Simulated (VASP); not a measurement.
Level of theory: PBE GGA, VASP's PBE PAW potentials (set 64) (plane waves; VASP).

Input for VASP

**INCAR**
```
SYSTEM = CsSnI3
PREC = Accurate; ENCUT = 300; LREAL = Auto
LASPH = .TRUE.
EDIFF = 1E-12; NELM = 100; ALGO = Normal
LMAXMIX = 4
ISMEAR = 0; SIGMA = 0.01
GGA = PE
ISIF = 2
LWAVE = .FALSE.; LCHARG = .FALSE.
```

**POSCAR**
```
CsSnI3
35.5699080
  0.2949598014   0.0000000000   0.0000000000
  0.0000000000   0.1331165096   0.0000000000
  0.0000000000   0.0000000000   0.5000000000
Cs Sn I
4 4 12
direct
  0.5841500000   0.2500000000   0.1699000000
  0.4158500000   0.7500000000   0.8301000000
  0.9158500000   0.7500000000   0.6699000000
  0.0841500000   0.2500000000   0.3301000000
  0.8413600000   0.2500000000   0.9381000000
  0.1586400000   0.7500000000   0.0619000000
  0.6586400000   0.7500000000   0.4381000000
  0.3413600000   0.2500000000   0.5619000000
  0.5268500000   0.7500000000   0.6156000000
  0.4731500000   0.2500000000   0.3844000000
  0.9731500000   0.2500000000   0.1156000000
  0.0268500000   0.7500000000   0.8844000000
  0.7940100000   0.7500000000   0.2913600000
  0.2059900000   0.2500000000   0.7086400000
  0.7059900000   0.2500000000   0.7913600000
  0.2940100000   0.7500000000   0.2086400000
  0.6661100000   0.7500000000   0.9986300000
  0.3338900000   0.2500000000   0.0013700000
  0.8338900000   0.2500000000   0.4986300000
  0.1661100000   0.7500000000   0.5013700000
```

**KPOINTS**
```
Automatic mesh
0
Gamma
2 3 1
0 0 0
```

POTCAR, in this order: Cs_sv Sn_d I (PBE.64 set). Program: vasp_std.

Output

**OSZICAR**
```
...
DAV:  12    -0.561429266894E+02   -0.17455E-03   -0.19417E-04   984   0.384E-02    0.489E-02
DAV:  13    -0.561430443185E+02   -0.11763E-03   -0.17661E-04  1016   0.301E-02    0.404E-02
DAV:  14    -0.561430610282E+02   -0.16710E-04   -0.25212E-05   952   0.142E-02    0.184E-02
DAV:  15    -0.561430620460E+02   -0.10178E-05   -0.10201E-05   984   0.672E-03    0.703E-03
DAV:  16    -0.561430622492E+02   -0.20323E-06   -0.15807E-06   912   0.308E-03    0.946E-03
DAV:  17    -0.561430620940E+02    0.15519E-06   -0.31874E-07  1096   0.150E-03    0.336E-03
DAV:  18    -0.561430620543E+02    0.39678E-07   -0.53208E-07  1120   0.160E-03    0.367E-03
DAV:  19    -0.561430620613E+02   -0.70140E-08   -0.11057E-07   944   0.834E-04    0.190E-03
DAV:  20    -0.561430621439E+02   -0.82520E-07   -0.51652E-08  1040   0.418E-04    0.510E-04
DAV:  21    -0.561430621809E+02   -0.37062E-07   -0.49257E-09  1112   0.201E-04    0.198E-04
DAV:  22    -0.561430621846E+02   -0.36944E-08   -0.91971E-10  1144   0.618E-05    0.200E-04
DAV:  23    -0.561430621848E+02   -0.14734E-09   -0.16387E-10  1296   0.329E-05    0.326E-04
DAV:  24    -0.561430621884E+02   -0.36216E-08   -0.60301E-11  1240   0.209E-05    0.165E-04
DAV:  25    -0.561430621878E+02    0.62028E-09   -0.51389E-11  1232   0.174E-05    0.277E-05
DAV:  26    -0.561430621877E+02    0.60027E-10   -0.47239E-11  1656   0.863E-06    0.281E-05
DAV:  27    -0.561430621872E+02    0.56025E-09    0.78346E-12  1648   0.452E-06    0.409E-05
DAV:  28    -0.561430621871E+02    0.52751E-10   -0.48180E-11  1616   0.413E-06    0.735E-06
DAV:  29    -0.561430621865E+02    0.59299E-09   -0.31404E-11  1616   0.231E-06    0.945E-06
DAV:  30    -0.561430621869E+02   -0.34925E-09    0.60810E-11  1464   0.748E-07    0.462E-06
DAV:  31    -0.561430621872E+02   -0.38744E-09    0.62363E-11  1584   0.422E-07    0.224E-06
DAV:  32    -0.561430621868E+02    0.43838E-09   -0.23035E-10  1472   0.318E-07    0.202E-06
DAV:  33    -0.561430621874E+02   -0.60754E-09   -0.19373E-11  1496   0.153E-07    0.132E-06
DAV:  34    -0.561430621869E+02    0.50022E-09    0.71928E-11  1488   0.133E-07    0.278E-07
DAV:  35    -0.561430621866E+02    0.30013E-09    0.17406E-11  1616   0.745E-08    0.250E-07
DAV:  36    -0.561430621865E+02    0.11278E-09   -0.16321E-11  1432   0.381E-08    0.878E-08
DAV:  37    -0.561430621869E+02   -0.44929E-09    0.23328E-11  1504   0.193E-08    0.891E-08
DAV:  38    -0.561430621868E+02    0.16189E-09   -0.12984E-11  1488   0.809E-09    0.399E-08
DAV:  39    -0.561430621869E+02   -0.72760E-10   -0.23135E-11  1408   0.603E-09    0.595E-09
DAV:  40    -0.561430621873E+02   -0.39654E-09   -0.65601E-11  1296   0.279E-09    0.195E-09
DAV:  41    -0.561430621873E+02   -0.36380E-11   -0.18421E-11  1256   0.128E-09    0.173E-09
DAV:  42    -0.561430621873E+02   -0.32742E-10   -0.45822E-11  1368   0.810E-10    0.687E-10
DAV:  43    -0.561430621871E+02    0.20736E-09    0.14523E-11  1312   0.390E-10    0.585E-10
DAV:  44    -0.561430621873E+02   -0.21828E-09   -0.59875E-11  1304   0.241E-10    0.219E-10
DAV:  45    -0.561430621868E+02    0.50386E-09    0.11768E-12  1264   0.178E-10    0.693E-11
DAV:  46    -0.561430621869E+02   -0.78217E-10   -0.31829E-11  1302   0.110E-10    0.618E-11
DAV:  47    -0.561430621870E+02   -0.94587E-10    0.15148E-11  1317   0.139E-10    0.657E-11
DAV:  48    -0.561430621867E+02    0.23101E-09    0.58846E-11  1237   0.148E-10    0.604E-11
DAV:  49    -0.561430621873E+02   -0.53842E-09    0.62975E-11  1229   0.180E-10    0.525E-11
DAV:  50    -0.561430621872E+02    0.70941E-10    0.61611E-12  1228   0.158E-10    0.534E-11
DAV:  51    -0.561430621866E+02    0.57844E-09    0.48687E-11  1188   0.175E-10    0.430E-11
DAV:  52    -0.561430621869E+02   -0.27831E-09    0.10671E-10  1310   0.169E-10    0.476E-11
DAV:  53    -0.561430621869E+02   -0.90949E-11   -0.29486E-11  1292   0.192E-10    0.479E-11
DAV:  54    -0.561430621874E+02   -0.47294E-09    0.65609E-11  1258   0.182E-10    0.303E-11
DAV:  55    -0.561430621870E+02    0.39654E-09   -0.20483E-12  1276   0.171E-10    0.325E-11
DAV:  56    -0.561430621874E+02   -0.36925E-09   -0.57022E-11  1226   0.176E-10    0.246E-11
DAV:  57    -0.561430621870E+02    0.34925E-09    0.73218E-11  1248   0.175E-10    0.220E-11
DAV:  58    -0.561430621874E+02   -0.35288E-09    0.54407E-11  1251   0.163E-10    0.314E-11
DAV:  59    -0.561430621871E+02    0.28376E-09    0.41758E-11  1242   0.140E-10    0.270E-11
DAV:  60    -0.561430621871E+02   -0.43656E-10    0.77956E-11  1277   0.156E-10    0.280E-11
DAV:  61    -0.561430621873E+02   -0.16735E-09   -0.18421E-11  1244   0.166E-10    0.401E-11
DAV:  62    -0.561430621871E+02    0.23101E-09    0.40986E-11  1261   0.157E-10    0.389E-11
DAV:  63    -0.561430621872E+02   -0.12733E-09   -0.72310E-11  1199   0.176E-10    0.308E-11
DAV:  64    -0.561430621872E+02    0.36380E-10    0.46352E-11  1196   0.169E-10    0.312E-11
DAV:  65    -0.561430621868E+02    0.39472E-09    0.18160E-11  1280   0.158E-10    0.408E-11
DAV:  66    -0.561430621869E+02   -0.16007E-09    0.76895E-11  1245   0.174E-10    0.458E-11
DAV:  67    -0.561430621870E+02   -0.92768E-10    0.17046E-11  1266   0.176E-10    0.229E-11
DAV:  68    -0.561430621873E+02   -0.28558E-09    0.45645E-11  1218   0.161E-10    0.252E-11
DAV:  69    -0.561430621870E+02    0.25466E-09    0.40340E-11  1276   0.162E-10    0.235E-11
DAV:  70    -0.561430621869E+02    0.13824E-09    0.45037E-11  1266   0.182E-10    0.219E-11
DAV:  71    -0.561430621876E+02   -0.70213E-09    0.23571E-11  1262   0.183E-10    0.357E-11
DAV:  72    -0.561430621874E+02    0.18917E-09    0.29925E-11  1202   0.163E-10    0.248E-11
DAV:  73    -0.561430621870E+02    0.42928E-09    0.37977E-11  1228   0.165E-10    0.300E-11
DAV:  74    -0.561430621869E+02    0.12369E-09    0.81754E-11  1205   0.152E-10    0.313E-11
DAV:  75    -0.561430621872E+02   -0.32924E-09   -0.83384E-11  1251   0.150E-10    0.352E-11
DAV:  76    -0.561430621875E+02   -0.32560E-09    0.18034E-11  1242   0.173E-10    0.340E-11
DAV:  77    -0.561430621870E+02    0.49477E-09   -0.75241E-14  1226   0.169E-10    0.376E-11
DAV:  78    -0.561430621871E+02   -0.70941E-10    0.23531E-11  1245   0.178E-10    0.425E-11
DAV:  79    -0.561430621867E+02    0.38199E-09    0.61117E-11  1230   0.191E-10    0.400E-11
DAV:  80    -0.561430621873E+02   -0.59663E-09    0.25705E-11  1234   0.163E-10    0.370E-11
DAV:  81    -0.561430621872E+02    0.12915E-09    0.11558E-10  1285   0.161E-10    0.447E-11
DAV:  82    -0.561430621870E+02    0.17462E-09   -0.21554E-11  1245   0.180E-10    0.463E-11
DAV:  83    -0.561430621867E+02    0.29831E-09    0.77136E-11  1245   0.163E-10    0.416E-11
DAV:  84    -0.561430621870E+02   -0.25466E-09   -0.28809E-11  1214   0.155E-10    0.390E-11
DAV:  85    -0.561430621873E+02   -0.35106E-09    0.12002E-10  1258   0.154E-10    0.501E-11
DAV:  86    -0.561430621871E+02    0.24556E-09   -0.15516E-11  1250   0.161E-10    0.394E-11
DAV:  87    -0.561430621867E+02    0.33288E-09    0.24400E-11  1220   0.148E-10    0.285E-11
DAV:  88    -0.561430621872E+02   -0.44383E-09   -0.54150E-11  1290   0.149E-10    0.267E-11
DAV:  89    -0.561430621867E+02    0.48567E-09    0.58210E-11  1268   0.201E-10    0.328E-11
DAV:  90    -0.561430621873E+02   -0.65666E-09    0.28214E-11  1256   0.200E-10    0.310E-11
DAV:  91    -0.561430621868E+02    0.55297E-09    0.54291E-11  1275   0.166E-10    0.206E-11
DAV:  92    -0.561430621866E+02    0.24011E-09   -0.10540E-11  1256   0.166E-10    0.188E-11
DAV:  93    -0.561430621868E+02   -0.27285E-09    0.31711E-11  1228   0.161E-10    0.279E-11
DAV:  94    -0.561430621871E+02   -0.25102E-09    0.79214E-11  1298   0.152E-10    0.366E-11
DAV:  95    -0.561430621873E+02   -0.21100E-09    0.18704E-12  1250   0.182E-10    0.287E-11
DAV:  96    -0.561430621874E+02   -0.14006E-09    0.33446E-11  1301   0.157E-10    0.395E-11
DAV:  97    -0.561430621870E+02    0.38199E-09    0.15555E-11  1242   0.177E-10    0.345E-11
DAV:  98    -0.561430621870E+02    0.87311E-10    0.55775E-12  1244   0.164E-10    0.282E-11
DAV:  99    -0.561430621871E+02   -0.17462E-09    0.79795E-11  1258   0.151E-10    0.525E-11
DAV: 100    -0.561430621877E+02   -0.55115E-09    0.50586E-11  1261   0.164E-10
   1 F= -.56143062E+02 E0= -.56143062E+02  d E =-.289033E-59
```

**OUTCAR**
```
------------------------ aborting loop EDIFF was not reached (unconverged)  ----------------------------
  FORCE on cell =-STRESS in cart. coord.  units (eV):
  Direction    XX          YY          ZZ          XY          YZ          ZX
  --------------------------------------------------------------------------------------
  Total        5.5947062      5.4034089      5.5503679     -0.0000000      0.0000000      0.0000000
  in kB       10.1455333      9.7986316     10.0651296     -0.0000000      0.0000000      0.0000000
  external PRESSURE =      10.0030982 kB  Pullay stress =       0.0000000 kB
  volume of cell :      883.51
      direct lattice vectors                 reciprocal lattice vectors
    10.491693000  0.000000000  0.000000000     0.095313502  0.000000000  0.000000000
     0.000000000  4.734942000  0.000000000     0.000000000  0.211195829  0.000000000
     0.000000000  0.000000000 17.784954000     0.000000000  0.000000000  0.056227303
 POSITION                                       TOTAL-FORCE (eV/Angst)
 -----------------------------------------------------------------------------------
      6.12872      1.18374      3.02166         0.001514     -0.000000     -0.002165
      4.36297      3.55121     14.76329        -0.001514      0.000000      0.002165
      9.60882      3.55121     11.91414        -0.001514      0.000000     -0.002165
      0.88288      1.18374      5.87081         0.001514     -0.000000      0.002165
      8.82729      1.18374     16.68407         0.100810     -0.000000      0.131655
      1.66440      3.55121      1.10089        -0.100810      0.000000     -0.131655
      6.91025      3.55121      7.79159        -0.100810      0.000000      0.131655
      3.58144      1.18374      9.99337         0.100810      0.000000     -0.131655
      5.52755      3.55121     10.94842         0.100695      0.000000      0.036120
      4.96414      1.18374      6.83654        -0.100695      0.000000     -0.036120
     10.20999      1.18374      2.05594        -0.100695      0.000000      0.036120
      0.28170      3.55121     15.72901         0.100695      0.000000     -0.036120
      8.33051      3.55121      5.18182         0.087033      0.000000     -0.152723
      2.16118      1.18374     12.60313        -0.087033     -0.000000      0.152723
      7.40703      1.18374     14.07430        -0.087033     -0.000000     -0.152723
      3.08466      3.55121      3.71065         0.087033     -0.000000      0.152723
      6.98862      3.55121     17.76059        -0.105439      0.000000      0.074785
      3.50307      1.18374      0.02437         0.105439      0.000000     -0.074785
      8.74892      1.18374      8.86811         0.105439     -0.000000      0.074785
      1.74278      3.55121      8.91684        -0.105439      0.000000     -0.074785
 -----------------------------------------------------------------------------------
    total drift:                                0.000000      0.000000     -0.000000
  FREE ENERGIE OF THE ION-ELECTRON SYSTEM (eV)
  ---------------------------------------------------
  free  energy   TOTEN  =       -56.1430621877 eV

  energy  without entropy=      -56.1430621877  energy(sigma->0) =      -56.14306219
```
(Selected blocks of OUTCAR.)

**stdout**
```
...
DAV:  81    -0.561430621872E+02    0.12915E-09    0.11558E-10  1285   0.161E-10    0.447E-11
DAV:  82    -0.561430621870E+02    0.17462E-09   -0.21554E-11  1245   0.180E-10    0.463E-11
DAV:  83    -0.561430621867E+02    0.29831E-09    0.77136E-11  1245   0.163E-10    0.416E-11
DAV:  84    -0.561430621870E+02   -0.25466E-09   -0.28809E-11  1214   0.155E-10    0.390E-11
DAV:  85    -0.561430621873E+02   -0.35106E-09    0.12002E-10  1258   0.154E-10    0.501E-11
DAV:  86    -0.561430621871E+02    0.24556E-09   -0.15516E-11  1250   0.161E-10    0.394E-11
DAV:  87    -0.561430621867E+02    0.33288E-09    0.24400E-11  1220   0.148E-10    0.285E-11
DAV:  88    -0.561430621872E+02   -0.44383E-09   -0.54150E-11  1290   0.149E-10    0.267E-11
DAV:  89    -0.561430621867E+02    0.48567E-09    0.58210E-11  1268   0.201E-10    0.328E-11
DAV:  90    -0.561430621873E+02   -0.65666E-09    0.28214E-11  1256   0.200E-10    0.310E-11
DAV:  91    -0.561430621868E+02    0.55297E-09    0.54291E-11  1275   0.166E-10    0.206E-11
DAV:  92    -0.561430621866E+02    0.24011E-09   -0.10540E-11  1256   0.166E-10    0.188E-11
DAV:  93    -0.561430621868E+02   -0.27285E-09    0.31711E-11  1228   0.161E-10    0.279E-11
DAV:  94    -0.561430621871E+02   -0.25102E-09    0.79214E-11  1298   0.152E-10    0.366E-11
DAV:  95    -0.561430621873E+02   -0.21100E-09    0.18704E-12  1250   0.182E-10    0.287E-11
DAV:  96    -0.561430621874E+02   -0.14006E-09    0.33446E-11  1301   0.157E-10    0.395E-11
DAV:  97    -0.561430621870E+02    0.38199E-09    0.15555E-11  1242   0.177E-10    0.345E-11
DAV:  98    -0.561430621870E+02    0.87311E-10    0.55775E-12  1244   0.164E-10    0.282E-11
DAV:  99    -0.561430621871E+02   -0.17462E-09    0.79795E-11  1258   0.151E-10    0.525E-11
DAV: 100    -0.561430621877E+02   -0.55115E-09    0.50586E-11  1261   0.164E-10

 -----------------------------------------------------------------------------
|                                                                             |
|           W    W    AA    RRRRR   N    N  II  N    N   GGGG   !!!           |
|           W    W   A  A   R    R  NN   N  II  NN   N  G    G  !!!           |
|           W    W  A    A  R    R  N N  N  II  N N  N  G       !!!           |
|           W WW W  AAAAAA  RRRRR   N  N N  II  N  N N  G  GGG   !            |
|           WW  WW  A    A  R   R   N   NN  II  N   NN  G    G                |
|           W    W  A    A  R    R  N    N  II  N    N   GGGG   !!!           |
|                                                                             |
|     The electronic self-consistency was not achieved in the given           |
|     number of steps (NELM). The forces and other quantities evaluated       |
|     might not be reliable so examine the results carefully. If you find     |
|     spurious results, we suggest increasing NELM, if you were close to      |
|     convergence or switching to a different ALGO or adjusting the           |
|     density mixing parameters otherwise.                                    |
|                                                                             |
 -----------------------------------------------------------------------------

   1 F= -.56143062E+02 E0= -.56143062E+02  d E =-.289033E-59
```

The run stopped at NELM without meeting EDIFF = 1E-12, because that threshold lies below the numerical noise of the total energy: over the later steps the energy only flickers in its last printed digits. The energy and density are settled all the same, so the last values are usable for these settings, and more steps wouldn't help. A looser EDIFF would.

At this cut-off the stress carries a Pulay error, which pulls relaxed volumes low.

The structure comes from a computed database's CsSnI3 entry; how it stands against other phases isn't given here. The cell was not relaxed at this level. The k-mesh is coarse (spacing up to 0.44 per Å, 2π included), so the numbers may not be converged in it. The run is one of a series of settings (EDIFF = 1E-12 against the base run), some of them coarse on purpose.
